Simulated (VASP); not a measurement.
Energy against volume of Mg$_{2}$Sn (antifluorite). Calculation: SCAN meta-GGA, VASP's PBE PAW potentials (set 64) (plane waves; VASP). Settings: 520 eV cut-off, 6×6×6 Γ-centred mesh, Gaussian smearing of 0.050 eV, potentials Mg Sn_d.

```
V (Å³/atom)  E (eV/atom)
-----------  -----------
24.639         -15.50644
25.401         -15.50996
26.163         -15.50686
26.926         -15.49842
```

Fit these four points and predict the energy of the run at 23.877 Å³/atom.

A cubic in V^(−2/3), the third-order Birch-Murnaghan form, passes through the four points with V0 = 25.40 Å³/atom and B0 = 46 GPa, and gives -15.4947 eV/atom there. The run gave -15.4949 eV/atom, -0.2 meV/atom from the fit; all five points give B0 = 46 GPa.

The compound is Mg2Sn in the antifluorite structure. It was relaxed first.
